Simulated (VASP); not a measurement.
Calculation: PBE GGA, VASP's PBE PAW potentials (set 64) (plane waves; VASP).

VASP ran on this input.

INCAR:
```
SYSTEM = BC31Si31
PREC = Normal
ENCUT = 400
EDIFF = 1E-6
NELM = 100
ALGO = Fast
LREAL = Auto
LASPH = .TRUE.
ISMEAR = 0
SIGMA = 0.05
GGA = PE
LWAVE = .TRUE.
LCHARG = .FALSE.
NELMIN = 4
ISYM = 0
NELECT = 250.0
ISPIN = 2
NUPDOWN = 2
MAGMOM = 63*0.0317
LORBIT = 11
LHYPERFINE = .TRUE.
```

**KPOINTS**
```
K-points
0
gamma
1 1 1
```

### POSCAR
```
BC31Si31
1
    8.7583314357     0.0000000000     0.0000000000
    0.0000000000     8.7583314357     0.0000000000
    0.0000000000     0.0000000000     8.7583314357
Si C B
31 31 1
Direct
  0.4988416023   0.0014386197   0.0010719730
  0.7508449470   0.2539561107   0.9997584876
  0.7509290849   0.9999049746   0.2533626049
  0.0016680381   0.0006906350   0.0003531686
  0.2515102419   0.2494052432   0.0006092491
  0.5010683195   0.5016435380   0.9983572470
  0.7524962014   0.7510680815   0.9986792102
  0.2520214800   0.0014751641   0.2488588620
  0.7553029213   0.5020453817   0.2408430871
  0.5013185951   0.9990551812   0.5009370909
  0.7553033973   0.2409172676   0.5025113944
  0.7525004428   0.9989785113   0.7509158135
  0.0027011051   0.5009149648   0.9981461273
  0.2506989928   0.7509767453   0.9996121815
  0.0023811812   0.2500597884   0.2495819003
  0.2504871502   0.5008567287   0.2515690435
  0.5007891159   0.7506446897   0.2503533931
  0.0028556945   0.9986641748   0.5006987516
  0.2508977504   0.2525387308   0.5000780675
  0.4913155024   0.5023571500   0.5028357579
  0.7502853371   0.7494562049   0.4993996897
  0.2508833834   0.0000825628   0.7505111337
  0.5005949823   0.2506645889   0.7505658852
  0.7501857865   0.4999157204   0.7492479022
  0.0013190435   0.7504476341   0.2496589410
  0.0006863830   0.4997518794   0.4992280210
  0.2489378604   0.7516375785   0.5012746487
  0.0013903920   0.2504011009   0.7499818047
  0.2487477176   0.5015551749   0.7513490496
  0.4992849623   0.7501974295   0.7497203122
  0.0005686000   0.7503920928   0.7498929452
  0.6396003512   0.1138358423   0.1135556313
  0.8790188748   0.3756862567   0.1212842714
  0.8788334095   0.1223076908   0.3750350963
  0.1261794367   0.1253085183   0.1246306708
  0.3638166859   0.3894599564   0.1122879702
  0.6247718397   0.6278327859   0.1220929365
  0.8764105572   0.8748761537   0.1239180145
  0.3647638023   0.1134623230   0.3885193003
  0.8752855064   0.6245602114   0.3742530366
  0.6248499903   0.1228260266   0.6274260286
  0.8750083688   0.3748601192   0.6239233264
  0.8763683016   0.1245388224   0.8744175689
  0.1250653383   0.6261715087   0.1237536624
  0.3751916851   0.8757930807   0.1246508939
  0.1256355253   0.3755692242   0.3749044609
  0.3713871144   0.6287419698   0.3749782756
  0.6257475884   0.8747557904   0.3756322592
  0.1252932972   0.1244098262   0.6255395104
  0.3711149299   0.3757589288   0.6285695927
  0.6255202070   0.6247567129   0.6243398097
  0.8755456314   0.8746731413   0.6243956940
  0.3751861399   0.1252917935   0.8753689570
  0.6255779655   0.3761386358   0.8744390639
  0.8755273665   0.6250413232   0.8740115603
  0.1247678990   0.8748162519   0.3744767447
  0.1241013530   0.6253489890   0.6247473919
  0.3745315360   0.8743485182   0.6262854410
  0.1245115328   0.3751838796   0.8739810520
  0.3744143147   0.6270117551   0.8736952388
  0.6258512037   0.8747534012   0.8742055602
  0.1249968902   0.8755320305   0.8748098901
  0.6256721453   0.3766518841   0.3759103456
```

POTCAR, in this order: Si C B (PBE.64 set). Program: vasp_gam. Read from the step before: WAVECAR.

What VASP printed:

### OUTCAR
```
 ion  position               nearest neighbor table
   1  0.499  0.001  0.001-  32 1.86  45 1.89  53 1.89  61 1.92   8 3.06   5 3.07  22 3.09  14 3.09
                            23 3.09  17 3.10  30 3.11  12 3.12   7 3.12   3 3.12   2 3.12
   2  0.751  0.254  1.000-  32 1.86  33 1.88  54 1.89  43 1.92   9 3.03  24 3.07   6 3.08  13 3.09
                            23 3.09  28 3.10  15 3.11  12 3.12   4 3.12   1 3.12   3 3.14
   3  0.751  1.000  0.253-  32 1.86  34 1.88  48 1.88  38 1.92  11 3.04  21 3.07  10 3.08  18 3.09
                            17 3.09  25 3.10  15 3.11   7 3.12   4 3.12   1 3.12   2 3.14
   4  0.002  0.001  0.000-  35 1.89  62 1.89  38 1.89  43 1.90   5 3.09  15 3.09  12 3.09  14 3.09
                             7 3.09   8 3.09  22 3.09  25 3.09  28 3.10  31 3.10   3 3.12   2 3.12
   5  0.252  0.249  0.001-  36 1.85  53 1.89  35 1.89  59 1.92   1 3.07   8 3.07  15 3.08   4 3.09
                            23 3.09  22 3.09  13 3.10  28 3.10  29 3.11   6 3.11  16 3.11
   6  0.501  0.502  0.998-  36 1.85  37 1.89  54 1.89  60 1.90   9 3.08  30 3.08   2 3.08  24 3.09
                            23 3.09  29 3.09  14 3.09   7 3.10  17 3.10   5 3.11  16 3.12
   7  0.752  0.751  0.999-  38 1.89  55 1.89  37 1.89  61 1.90   9 3.04  12 3.07  31 3.08   4 3.09
                            25 3.10  13 3.10  24 3.10   6 3.10  30 3.11  17 3.12   3 3.12   1 3.12
   8  0.252  0.001  0.249-  39 1.85  45 1.89  35 1.89  56 1.92   1 3.06   5 3.07  15 3.09   4 3.09
                            17 3.09  14 3.09  18 3.10  10 3.11  25 3.11  27 3.11  19 3.11
   9  0.755  0.502  0.241-  33 1.87  37 1.90  40 1.90  63 1.97   2 3.03  13 3.04   7 3.04  25 3.06
                             6 3.08  15 3.09  17 3.12  26 3.12  21 3.13
  10  0.501  0.999  0.501-  39 1.84  41 1.89  48 1.89  58 1.91  11 3.07   3 3.08  30 3.08  21 3.09
                            17 3.09  27 3.10  22 3.10  12 3.10  23 3.10   8 3.11  19 3.12
  11  0.755  0.241  0.503-  34 1.87  41 1.89  42 1.90  63 1.98  18 3.03   3 3.04  12 3.04  28 3.06
                            10 3.07  15 3.10  23 3.12  26 3.12  24 3.13
  12  0.753  0.999  0.751-  43 1.89  52 1.89  61 1.89  41 1.90  11 3.04   7 3.07  31 3.08   4 3.09
                            28 3.10  18 3.10  21 3.10  10 3.10  30 3.11  23 3.12   1 3.12   2 3.12
  13  0.003  0.501  0.998-  59 1.88  33 1.88  44 1.89  55 1.90   9 3.04  29 3.05  31 3.08  14 3.08
                            28 3.09   2 3.09   5 3.10   7 3.10  25 3.10  16 3.10  24 3.11  15 3.11
  14  0.251  0.751  1.000-  60 1.89  45 1.89  44 1.89  62 1.90  29 3.08  13 3.08  22 3.09  30 3.09
                             1 3.09   4 3.09  25 3.09   6 3.09   8 3.09  31 3.10  17 3.10  16 3.11
  15  0.002  0.250  0.250-  35 1.89  46 1.89  34 1.91  33 1.91   5 3.08   8 3.09   4 3.09  16 3.09
                            19 3.09   9 3.09  26 3.09  11 3.10   2 3.11   3 3.11  13 3.11  18 3.11
  16  0.250  0.501  0.252-  36 1.85  47 1.88  46 1.89  44 1.91  20 3.05  19 3.08  26 3.08  25 3.09
                            15 3.09  17 3.10  27 3.10  13 3.10  14 3.11   5 3.11   6 3.12
  17  0.501  0.751  0.250-  48 1.89  37 1.90  47 1.90  45 1.90  21 3.09  10 3.09   3 3.09   8 3.09
                             1 3.10  16 3.10  14 3.10  20 3.10   6 3.10  27 3.11   9 3.12   7 3.12
  18  0.003  0.999  0.501-  56 1.88  49 1.89  34 1.89  52 1.90  11 3.03  27 3.05  31 3.08  22 3.08
                            25 3.09   3 3.09  12 3.10   8 3.10  28 3.10  21 3.11  19 3.11  15 3.11
  19  0.251  0.253  0.500-  39 1.85  50 1.88  46 1.89  49 1.92  20 3.04  16 3.08  26 3.08  15 3.09
                            28 3.09  23 3.10  29 3.10  18 3.11   8 3.11  22 3.11  10 3.12
  20  0.491  0.502  0.503-  50 1.88  47 1.89  51 1.91  63 1.96  19 3.04  29 3.04  27 3.05  16 3.05
                            30 3.06  23 3.09  17 3.10  24 3.13  21 3.14
  21  0.750  0.749  0.499-  48 1.89  51 1.89  40 1.90  52 1.90   3 3.07  17 3.09  10 3.09  24 3.09
                            26 3.10  25 3.10  31 3.10  12 3.10  30 3.10  18 3.11   9 3.13  20 3.14
  22  0.251  0.000  0.751-  58 1.89  53 1.89  62 1.89  49 1.90  27 3.08  18 3.08  14 3.09  30 3.09
                             1 3.09   4 3.09   5 3.09  28 3.10  31 3.10  10 3.10  23 3.10  19 3.11
  23  0.501  0.251  0.751-  54 1.89  41 1.90  53 1.90  50 1.90   6 3.09  24 3.09   5 3.09   2 3.09
                            20 3.09   1 3.09  19 3.10  22 3.10  10 3.10  29 3.11  11 3.12  12 3.12
  24  0.750  0.500  0.749-  54 1.89  51 1.89  42 1.90  55 1.90   2 3.07   6 3.09  23 3.09  21 3.09
                            26 3.10   7 3.10  28 3.10  31 3.10  30 3.10  13 3.11  20 3.13  11 3.13
  25  0.001  0.750  0.250-  56 1.88  44 1.89  38 1.90  40 1.90   9 3.06  16 3.09  27 3.09  18 3.09
                            14 3.09   4 3.09   7 3.10   3 3.10  26 3.10  21 3.10  13 3.10   8 3.11
  26  0.001  0.500  0.499-  46 1.89  57 1.89  40 1.90  42 1.90  19 3.08  16 3.08  15 3.09  21 3.10
                            28 3.10  27 3.10  29 3.10  25 3.10  24 3.10  31 3.10   9 3.12  11 3.12
  27  0.249  0.752  0.501-  47 1.88  58 1.89  56 1.89  57 1.89  20 3.05  18 3.05  31 3.08  22 3.08
                            30 3.09  25 3.09  10 3.10  29 3.10  26 3.10  16 3.10   8 3.11  17 3.11
  28  0.001  0.250  0.750-  59 1.88  49 1.89  43 1.90  42 1.91  11 3.06  29 3.09  13 3.09  19 3.09
                            22 3.10   4 3.10  26 3.10  12 3.10   2 3.10  24 3.10   5 3.10  18 3.10
  29  0.249  0.502  0.751-  50 1.88  59 1.89  60 1.89  57 1.90  20 3.04  13 3.05  31 3.08  14 3.08
                            28 3.09  30 3.09   6 3.09  27 3.10  26 3.10  19 3.10   5 3.11  23 3.11
  30  0.499  0.750  0.750-  60 1.88  58 1.88  61 1.90  51 1.91  20 3.06   6 3.08  10 3.08  22 3.09
                            14 3.09  27 3.09  29 3.09  24 3.10  21 3.10  12 3.11   7 3.11   1 3.11
  31  0.001  0.750  0.750-  57 1.89  62 1.89  55 1.89  52 1.90  12 3.08   7 3.08  27 3.08  29 3.08
                            18 3.08  13 3.08  14 3.10  22 3.10   4 3.10  21 3.10  24 3.10  26 3.10
  32  0.640  0.114  0.114-   3 1.86   2 1.86   1 1.86
  33  0.879  0.376  0.121-   9 1.87   2 1.88  13 1.88  15 1.91
  34  0.879  0.122  0.375-  11 1.87   3 1.88  18 1.89  15 1.91
  35  0.126  0.125  0.125-   4 1.89   5 1.89  15 1.89   8 1.89
  36  0.364  0.389  0.112-   6 1.85  16 1.85   5 1.85
  37  0.625  0.628  0.122-   6 1.89   7 1.89  17 1.90   9 1.90
  38  0.876  0.875  0.124-   7 1.89   4 1.89  25 1.90   3 1.92
  39  0.365  0.113  0.389-  10 1.84  19 1.85   8 1.85
  40  0.875  0.625  0.374-  21 1.90  26 1.90   9 1.90  25 1.90
  41  0.625  0.123  0.627-  11 1.89  10 1.89  12 1.90  23 1.90
  42  0.875  0.375  0.624-  24 1.90  26 1.90  11 1.90  28 1.91
  43  0.876  0.125  0.874-  12 1.89   4 1.90  28 1.90   2 1.92
...
```

### OSZICAR
```
       N       E                     dE             d eps       ncg     rms          rms(c)
DAV:   1    -0.470659432251E+03   -0.47066E+03   -0.11232E-05   688   0.108E-02    0.345E-03
RMM:   2    -0.470659431454E+03    0.79686E-06   -0.32339E-06   456   0.412E-03    0.206E-03
RMM:   3    -0.470659431322E+03    0.13235E-06   -0.10967E-06   476   0.210E-03    0.981E-04
RMM:   4    -0.470659431336E+03   -0.13722E-07   -0.63641E-07   455   0.134E-03
   1 F= -.47065943E+03 E0= -.47065760E+03  d E =-.365317E-02  mag=     2.0000
```

### OUTCAR
```
------------------------ aborting loop because EDIFF is reached ----------------------------------------
  FORCE on cell =-STRESS in cart. coord.  units (eV):
  Direction    XX          YY          ZZ          XY          YZ          ZX
  --------------------------------------------------------------------------------------
  Total       -6.7684928     -9.6788997     -8.7619589     -1.5470899     -1.8385188     -2.1370137
  in kB      -16.1412970    -23.0819472    -20.8952545     -3.6894532     -4.3844440     -5.0962857
  external PRESSURE =     -20.0394995 kB  Pullay stress =       0.0000000 kB
  volume of cell :      671.84
      direct lattice vectors                 reciprocal lattice vectors
     8.758331436  0.000000000  0.000000000     0.114176999  0.000000000  0.000000000
     0.000000000  8.758331436  0.000000000     0.000000000  0.114176999  0.000000000
     0.000000000  0.000000000  8.758331436     0.000000000  0.000000000  0.114176999
 POSITION                                       TOTAL-FORCE (eV/Angst)
 -----------------------------------------------------------------------------------
      4.36902      0.01260      0.00939         0.010999     -0.000908     -0.006015
      6.57615      2.22423      8.75622         0.005286      0.005039     -0.005016
      6.57689      8.75750      2.21903         0.008421      0.004915     -0.003201
      0.01461      0.00605      0.00309        -0.004000      0.018163      0.010730
      2.20281      2.18437      0.00534        -0.001723     -0.000937      0.002999
      4.38852      4.39356      8.74394        -0.009299     -0.017272      0.012388
      6.59061      6.57810      8.74676         0.009758      0.000970     -0.005462
      2.20729      0.01292      2.17959         0.000291      0.006386      0.003917
      6.61519      4.39708      2.10938        -0.005608     -0.004927     -0.010649
      4.39071      8.75006      4.38737        -0.000224      0.005350     -0.012058
      6.61520      2.11003      4.40116        -0.017437      0.000161     -0.003416
      6.59065      8.74938      6.57677         0.006193     -0.000677      0.000628
      0.02366      4.38718      8.74209         0.002883      0.000771     -0.011821
      2.19570      6.57730      8.75493         0.008883     -0.011363      0.002796
      0.02086      2.19011      2.18592         0.006912      0.008502     -0.006162
      2.19385      4.38667      2.20333        -0.009404     -0.006002      0.008043
      4.38608      6.57439      2.19268         0.004840      0.001089      0.000858
      0.02501      8.74663      4.38529        -0.007623     -0.001329     -0.002100
      2.19745      2.21182      4.37985         0.004021     -0.002211     -0.004010
      4.30310      4.39981      4.40400        -0.022158     -0.008501     -0.007369
      6.57125      6.56399      4.37391        -0.003595     -0.011685     -0.002744
      2.19732      0.00072      6.57323         0.011814      0.010807      0.001034
      4.38438      2.19540      6.57370         0.006246      0.006131      0.004228
      6.57038      4.37843      6.56216        -0.001655     -0.006538     -0.006784
      0.01155      6.57267      2.18660        -0.004453     -0.010531     -0.002396
      0.00601      4.37699      4.37240        -0.002740     -0.001928     -0.005763
      2.18028      6.58309      4.39033         0.000895     -0.007486     -0.002557
      0.01218      2.19310      6.56859        -0.005540      0.003519      0.004375
      2.17861      4.39279      6.58056        -0.002977     -0.001418      0.002752
      4.37290      6.57048      6.56630        -0.005131     -0.010096     -0.005179
      0.00498      6.57218      6.56781        -0.007778     -0.009975     -0.000530
      5.60183      0.99701      0.99456        -0.002818     -0.001441      0.001695
      7.69874      3.29038      1.06225         0.005822     -0.002535      0.000616
      7.69711      1.07121      3.28468         0.004726     -0.017092     -0.001530
      1.10512      1.09749      1.09156         0.001945     -0.002480      0.007638
      3.18643      3.41102      0.98346         0.028671      0.004726     -0.005772
      5.47196      5.49877      1.06933         0.004414      0.008239      0.004557
      7.67589      7.66246      1.08532        -0.006696     -0.000653      0.004560
      3.19472      0.99374      3.40278         0.000482      0.000536      0.006184
      7.66604      5.47011      3.27783         0.000748      0.006543     -0.003644
      5.47264      1.07575      5.49521         0.008404      0.000360      0.004295
      7.66361      3.28315      5.46453         0.003468     -0.006959     -0.000818
      7.67552      1.09075      7.65844        -0.010877     -0.001919     -0.003447
      1.09536      5.48422      1.08388         0.000126      0.013278      0.002276
      3.28605      7.67049      1.09173         0.005191      0.002526      0.002473
      1.10036      3.28936      3.28354        -0.004245      0.008866      0.009038
      3.25273      5.50673      3.28418         0.001571      0.009292      0.005816
      5.48050      7.66140      3.28991        -0.003973      0.005066      0.004127
      1.09736      1.08962      5.47868        -0.007911      0.000755     -0.000529
      3.25035      3.29102      5.50522         0.002379      0.002174      0.002220
      5.47851      5.47183      5.46817        -0.003052      0.009970      0.002531
      7.66832      7.66068      5.46866        -0.010116     -0.006971      0.000582
      3.28600      1.09735      7.66677         0.000018     -0.002025     -0.006126
      5.47902      3.29435      7.65863         0.001423     -0.001712     -0.000060
      7.66816      5.47432      7.65488        -0.003944      0.001919     -0.005632
      1.09276      7.66193      3.27979        -0.007365     -0.001857      0.000745
      1.08692      5.47701      5.47174         0.001319      0.006315      0.004677
      3.28027      7.65783      5.48522         0.002910     -0.003500      0.009007
      1.09051      3.28598      7.65462        -0.001973     -0.004862     -0.001489
      3.27924      5.49158      7.65211         0.008376      0.003513     -0.000625
      5.48141      7.66138      7.65658        -0.010612      0.004158      0.001994
      1.09476      7.66820      7.66187         0.008149      0.006183      0.001815
      5.47984      3.29884      3.29235         0.007340      0.001569      0.001311
 -----------------------------------------------------------------------------------
    total drift:                                0.019701      0.025438     -0.017337
  FREE ENERGIE OF THE ION-ELECTRON SYSTEM (eV)
  ---------------------------------------------------
  free  energy   TOTEN  =      -470.6594313358 eV

  energy  without entropy=     -470.6557781688  energy(sigma->0) =     -470.65760475

 total charge

# of ion       s       p       d       tot
------------------------------------------
    1        0.700   0.967   0.000   1.666
    2        0.700   0.970   0.000   1.669
    3        0.700   0.970   0.000   1.669
    4        0.699   0.963   0.000   1.662
    5        0.699   0.968   0.000   1.667
    6        0.699   0.974   0.000   1.673
    7        0.701   0.964   0.000   1.665
    8        0.699   0.967   0.000   1.666
    9        0.713   0.983   0.000   1.696
   10        0.699   0.973   0.000   1.672
   11        0.713   0.981   0.000   1.694
   12        0.701   0.964   0.000   1.665
   13        0.700   0.971   0.000   1.670
   14        0.698   0.963   0.000   1.661
   15        0.697   0.956   0.000   1.653
   16        0.699   0.970   0.000   1.670
   17        0.697   0.957   0.000   1.654
   18        0.700   0.969   0.000   1.669
   19        0.699   0.969   0.000   1.669
   20        0.713   0.985   0.000   1.698
   21        0.698   0.961   0.000   1.659
...
```
(Selected blocks of OUTCAR.)

At this cut-off the stress carries a Pulay error, which pulls relaxed volumes low. The cell is charged, with a uniform compensating background.  The supercell is sampled at Γ alone, which is coarse: total energies, pressure and levels can be off, energies of defects by several tenths of an eV.

The cell is a supercell with a defect, built from SiC (zinc blende): B_C-vac_Si, charge +1. NUPDOWN = 2 holds it in a triplet. The lowest empty spin-down level (7.74 eV) lies below the highest filled spin-up level (8.18 eV), so this need not be the ground state: compare with a singlet run.
